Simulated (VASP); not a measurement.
# Li5Os (P6/mmm) in VASP: notebook

Runs on Li5Os. Level: PBE. Tasks: single point, relaxation of cell and atoms.

Program: VASP 6.6.1. These are calculated values, not measurements. Logs are shortened: lines on timing, memory, paths and dates and some standing lists are left out, and cuts for length are marked.

## Step 1: The undisturbed crystal

Symmetry: P6/mmm, No. 191, hexagonal system. Conventional cell: a = 4.730 Å, b = 4.730 Å, c = 4.253 Å, α = 90.00°, β = 90.00°, γ = 120.00°. Li (site symmetry mmm) is surrounded by 8 Li at 2.36 to 2.53 Å. Around Li (site symmetry -6m2) lie 9 Li at 2.53 to 2.73 Å and 3 Os at 2.73 Å. Os (site symmetry 6/mmm) is surrounded by 6 Li at 2.73 Å.

The cell was built by a generator and needn't be a form met in nature.

## Step 2: Single point, PBE (species swapped into the SrCu5 type (P6/mmm, No. 191))

Contents of INCAR:

```
SYSTEM = Li5Os
  ALGO = Normal
  EDIFF = 1E-6
  ENCUT = 520
  GGA = PE
  ISIF = 2
  ISMEAR = 0
  LASPH = .True.
  LCHARG = .False.
  LREAL = .False.
  LWAVE = .False.
  NBANDS = 20
  NELM = 60
  PREC = Accurate
  SIGMA = 0.1
```

Contents of KPOINTS:

```
k-points
0
Gamma
  9 9 10
  0 0 0
```

Contents of POSCAR:

```
Li5Os
1.0
    4.7298396519      0.0000000000      0.0000000000
   -2.3649198259      4.0961612944      0.0000000000
    0.0000000000      0.0000000000      4.2527562391
Li Os
5 1
Direct
    0.0000000000      0.5000000000      0.5000000000
    0.3333333333      0.6666666667      0.0000000000
    0.6666666667      0.3333333333      0.0000000000
    0.5000000000      0.0000000000      0.5000000000
    0.5000000000      0.5000000000      0.5000000000
    0.0000000000      0.0000000000      0.0000000000
```

Potentials or basis: VASP PAW PBE potentials, release 64 (Li_sv, Os).

Command:

```sh
$ cat potpaw_PBE.64/Li_sv/POTCAR potpaw_PBE.64/Os/POTCAR > POTCAR
$ mpirun -np 1 vasp_std > vasp.out
```

OUTCAR:

```text
SYSTEM = Li5Os
   EDIFF = 1E-6
   ENCUT = 520
   GGA = PE
   ISIF = 2
   ISMEAR = 0
   LASPH = .True.
   LREAL = .False.
   NELM = 60
   PREC = Accurate

 ion  position               nearest neighbor table
   1  0.000  0.500  0.500-   5 2.36   5 2.36   4 2.36   4 2.36   2 2.53   3 2.53   2 2.53   3 2.53

   2  0.333  0.667  0.000-   4 2.53   4 2.53   1 2.53   1 2.53   5 2.53   5 2.53   6 2.73   6 2.73
                             6 2.73
   3  0.667  0.333  0.000-   4 2.53   4 2.53   1 2.53   1 2.53   5 2.53   5 2.53   6 2.73   6 2.73
                             6 2.73
   4  0.500  0.000  0.500-   5 2.36   5 2.36   1 2.36   1 2.36   2 2.53   3 2.53   3 2.53   2 2.53

   5  0.500  0.500  0.500-   4 2.36   4 2.36   1 2.36   1 2.36   2 2.53   3 2.53   3 2.53   2 2.53

   6  0.000  0.000  0.000-   2 2.73   3 2.73   2 2.73   3 2.73   3 2.73   2 2.73

  LATTYP: Found a hexagonal cell.
 ALAT       =     4.7298396519
 C/A-ratio  =     0.8991332798

  Lattice vectors:

 A1 = (   4.7298396519,   0.0000000000,   0.0000000000)
 A2 = (  -2.3649198259,   4.0961612944,   0.0000000000)
 A3 = (   0.0000000000,   0.0000000000,   4.2527562391)

Analysis of symmetry for initial positions (statically):
=====================================================================
 Subroutine PRICEL returns:
 Original cell was already a primitive cell.

 Routine SETGRP: Setting up the symmetry group for a
 hexagonal supercell.

 Subroutine GETGRP returns: Found 24 space group operations
 (whereof 24 operations were pure point group operations)
 out of a pool of 24 trial point group operations.

The static configuration has the point symmetry D_6h.

Analysis of symmetry for dynamics (positions and initial velocities):
=====================================================================
 Subroutine PRICEL returns:
 Original cell was already a primitive cell.

 Routine SETGRP: Setting up the symmetry group for a
 hexagonal supercell.

 Subroutine GETGRP returns: Found 24 space group operations
 (whereof 24 operations were pure point group operations)
 out of a pool of 24 trial point group operations.

The dynamic configuration has the point symmetry D_6h.

 Subroutine INISYM returns: Found 24 space group operations
 (whereof 24 operations are pure point group operations),
 and found     1 'primitive' translations

----------------------------------------------------------------------------------------

                                     Primitive cell

  volume of cell :      82.3937

  direct lattice vectors                    reciprocal lattice vectors
     4.729839652  0.000000000  0.000000000     0.211423658  0.122065506  0.000000000
    -2.364919826  4.096161294  0.000000000     0.000000000  0.244131011  0.000000000
     0.000000000  0.000000000  4.252756239     0.000000000  0.000000000  0.235141622

  length of vectors
     4.729839652  4.729839652  4.252756239     0.244131011  0.244131011  0.235141622

  position of ions in fractional coordinates (direct lattice)
     0.000000000  0.500000000  0.500000000
     0.333333333  0.666666667  0.000000000
     0.666666667  0.333333333  0.000000000
     0.500000000  0.000000000  0.500000000
     0.500000000  0.500000000  0.500000000
     0.000000000  0.000000000  0.000000000

  ion indices of the primitive-cell ions
   primitive index   ion index
                 1           1
                 2           2
                 3           3
                 4           4
                 5           5
                 6           6

----------------------------------------------------------------------------------------

 KPOINTS: k-points

Automatic generation of k-mesh.
 Grid dimensions read from file:
 generate k-points for:    9    9   10

 Generating k-lattice:

  Cartesian coordinates                     Fractional coordinates (reciprocal lattice)
     0.023491518  0.013562834  0.000000000     0.111111111 -0.000000000  0.000000000
     0.000000000  0.027125668  0.000000000     0.000000000  0.111111111  0.000000000
     0.000000000  0.000000000  0.023514162     0.000000000  0.000000000  0.100000000

  Length of vectors
     0.027125668  0.027125668  0.023514162

  Shift w.r.t. Gamma in fractional coordinates (k-lattice)
     0.000000000  0.000000000  0.000000000

 Subroutine IBZKPT returns following result:
 ===========================================

 Found     72 irreducible k-points:

 Following reciprocal coordinates:
            Coordinates               Weight
  0.000000  0.000000  0.000000      1.000000
  0.111111  0.000000  0.000000      6.000000
  0.222222  0.000000  0.000000      6.000000
  0.333333  0.000000  0.000000      6.000000
  0.444444  0.000000  0.000000      6.000000
  0.111111  0.111111  0.000000      6.000000
[... 16 lines left out ...]
  0.333333  0.222222  0.100000     24.000000
  0.333333  0.333333  0.100000      4.000000
 [... further k-points ...]
   k-points           NKPTS =     72   k-points in BZ     NKDIM =     72   number of bands    NBANDS=     20
   number of dos      NEDOS =    301   number of ions     NIONS =      6
   total plane-waves  NPLWV =  41472
   dimension x,y,z NGX =    36 NGY =   36 NGZ =   32
   dimension x,y,z NGXF=    72 NGYF=   72 NGZF=   64
   ions per type =               5   1
   NGX,Y,Z   is equivalent  to a cutoff of  12.65, 12.65, 12.51 a.u.
   NGXF,Y,Z  is equivalent  to a cutoff of  25.31, 25.31, 25.02 a.u.
 SYSTEM =  Li5Os
   PREC   = accura    normal or accurate (medium, high low for compatibility)
   ISTART =      0    job   : 0-new  1-cont  2-samecut
   ICHARG =      2    charge: 1-file 2-atom 10-const
   ISPIN  =      1    spin polarized calculation?
   LNONCOLLINEAR =      F non collinear calculations
   LSORBIT =      F    spin-orbit coupling
   LASPH  =      T    aspherical Exc in radial PAW
   ENCUT  =  520.0 eV  38.22 Ry    6.18 a.u.   8.79  8.79  7.91*2*pi/ulx,y,z
   NELM   =     60;   NELMIN=  2; NELMDL= -5     # of ELM steps
   EDIFF  = 0.1E-05   stopping-criterion for ELM
   LREAL  =      F    real-space projection
   EDIFFG = 0.1E-04   stopping-criterion for IOM
   NSW    =      0    number of steps for IOM
   IBRION =     -1    ionic relax: 0-MD 1-quasi-New 2-CG
   NFREE  =      0    steps in history (QN), initial steepest desc. (CG)
   ISIF   =      2    stress and relaxation
   ISYM   =      2    0-nonsym 1-usesym 2-fastsym
   POTIM  = 0.5000    time-step for ionic-motion
   TEBEG  =    0.0;   TEEND  =   0.0 temperature during run
   PSTRESS=    0.0 pullay stress
   NELECT =      23.0000    total number of electrons
   NUPDOWN=      -1.0000    fix difference up-down
   EMIN   =  10.00;   EMAX   =-10.00  energy-range for DOS
   EFERMI =   0.00;   METHOD = LEGACY
   ISMEAR =     0;   SIGMA  =   0.10  broadening in eV -4-tet -1-fermi 0-gaus
   EFERMI_NEDOS =   21; number of points for ismear=-14 and -15
   IALGO  =     38    algorithm
   IMIX   =      4    mixing-type and parameters
     AMIX     =   0.40;   BMIX     =  1.00
     AMIX_MAG =   1.60;   BMIX_MAG =  1.00
  volume/ion in A,a.u.               =      13.73        92.67
  Fermi-wavevector in a.u.,A,eV,Ry     =   1.069924  2.021863 15.575087  1.144737
  Thomas-Fermi vector in A             =   2.205618
   LORBIT       =      0    0 simple, 1 ext, 2 COOP (PROOUT), +10 PAW based schemes
   GGA     = PE    functional components
   LHFCALC =     F    Hartree Fock is set to
   AEXX    =    0.0000 exact exchange contribution
   IVDW    =     0    specifies the selected vdW correction
   LEPSILON=     F    determine dielectric tensor
   LRPA    =     F    only Hartree local field effects (RPA)
 non-spin polarized calculation
 Gauss-broadening in eV      SIGMA  =   0.10
  energy-cutoff  :      520.00
  volume of cell :       82.39
 maximum number of plane-waves:      2238
 NGX is ok and might be reduce to    36
   NGX = 17   NGY = 17   NGZ = 15

 number of electron      23.0000002 magnetization

 Free energy of the ion-electron system (eV)
  ---------------------------------------------------
  ext. energy  EPLUGINS =         0.00000000
  ---------------------------------------------------
  free energy    TOTEN  =       -17.23431192 eV

  energy without entropy =      -17.22434581  energy(sigma->0) =      -17.22932887

 E-fermi :   2.5045     XC(G=0):  -9.2074

 val. band max:        2.5023042501   @ k =   0.3333   0.3333   0.0000
 cond. band min:       2.5168929249   @ k =   0.3333   0.2222   0.5000
 fundamental gap:      0.0145886748
 Fermi energy:         2.5044731344

 k-point     1 :       0.0000    0.0000    0.0000
  band No.  band energies     occupation
      1     -43.7879      2.00000
      2     -43.6583      2.00000
      3     -43.6583      2.00000
      4     -42.5131      2.00000
      5     -42.4817      2.00000
      6      -2.2383      2.00000
[... 12 lines left out ...]
     19      10.3212      0.00000
     20      10.8137      0.00000

 k-point     2 :       0.1111    0.0000    0.0000
  band No.  band energies     occupation
      1     -43.7844      2.00000
      2     -43.6617      2.00000
      3     -43.6582      2.00000
      4     -42.5121      2.00000
      5     -42.4825      2.00000
      6      -2.1607      2.00000
[... 12 lines left out ...]
     19       9.2671      0.00000
     20      10.8766      0.00000

 k-point     3 :       0.2222    0.0000    0.0000
  band No.  band energies     occupation
      1     -43.7747      2.00000
      2     -43.6716      2.00000
      3     -43.6583      2.00000
      4     -42.5097      2.00000
      5     -42.4849      2.00000
      6      -1.9373      2.00000
[... 12 lines left out ...]
     19       9.2964      0.00000
     20      11.0400      0.00000

 k-point     4 :       0.3333    0.0000    0.0000
  band No.  band energies     occupation
      1     -43.7606      2.00000
      2     -43.6859      2.00000
      3     -43.6584      2.00000
      4     -42.5062      2.00000
      5     -42.4883      2.00000
      6      -1.6067      2.00000
[... 429 lines left out ...]
 k-point    23 :       0.3333    0.2222    0.1000
  band No.  band energies     occupation
      1     -43.7378      2.00000
      2     -43.7084      2.00000
      3     -43.6584      2.00000
      4     -42.5008      2.00000
      5     -42.4938      2.00000
      6      -1.0159      2.00000
[... 12 lines left out ...]
     19       9.9652      0.00000
     20      10.2124      0.00000

 k-point    24 :       0.3333    0.3333    0.1000
  band No.  band energies     occupation
      1     -43.7231      2.00000
      2     -43.7231      2.00000
      3     -43.6585      2.00000
      4     -42.4972      2.00000
      5     -42.4972      2.00000
      6      -0.8537      2.00000
[... 12 lines left out ...]
     19       9.7395      0.00000
     20      10.5279      0.00000

 [... further k-points ...]
[... 5 lines left out ...]
  --------------------------------------------------------------------------------------
  -------------------------------------------------------------------------------------
  Total       -0.1093680     -0.1093680     -0.0206626     -0.0000000      0.0000000      0.0000000
  in kB       -2.1267036     -2.1267036     -0.4017920     -0.0000000      0.0000000      0.0000000
  external PRESSURE =      -1.5517331 kB  Pullay stress =       0.0000000 kB

 VOLUME and BASIS-vectors are now :
 -----------------------------------------------------------------------------
  energy-cutoff  :      520.00
  volume of cell :       82.39
      direct lattice vectors                 reciprocal lattice vectors
     4.729839652  0.000000000  0.000000000     0.211423658  0.122065506  0.000000000
    -2.364919826  4.096161294  0.000000000     0.000000000  0.244131011  0.000000000
     0.000000000  0.000000000  4.252756239     0.000000000  0.000000000  0.235141622

 POSITION                                       TOTAL-FORCE (eV/Angst)
 -----------------------------------------------------------------------------------
     -1.18246      2.04808      2.12638         0.000000      0.000000      0.000000
     -0.00000      2.73077      0.00000        -0.000000     -0.000000      0.000000
      2.36492      1.36539      0.00000         0.000000      0.000000      0.000000
      2.36492      0.00000      2.12638         0.000000      0.000000      0.000000
      1.18246      2.04808      2.12638         0.000000      0.000000      0.000000
      0.00000      0.00000      0.00000         0.000000      0.000000      0.000000
 -----------------------------------------------------------------------------------
    total drift:                               -0.000000      0.000000      0.000000

  FREE ENERGIE OF THE ION-ELECTRON SYSTEM (eV)
  ---------------------------------------------------
  free  energy   TOTEN  =       -17.2343119247 eV

  energy  without entropy=      -17.2243458113  energy(sigma->0) =      -17.22932887
```

It took 63 s on 1 thread of AMD EPYC 9R45 (Zen 5), shared host; peak memory 0.22 GiB.

Results:

* Free energy: -17.2343 eV
* Band gap on the k mesh: none (metal or under the smearing width)

Caveat: the cutoff is under 1.25 times the usual one of these potentials, so pressure, stress and relaxed cells hold a basis-set (Pulay) error.

[end of part 1 of 2]
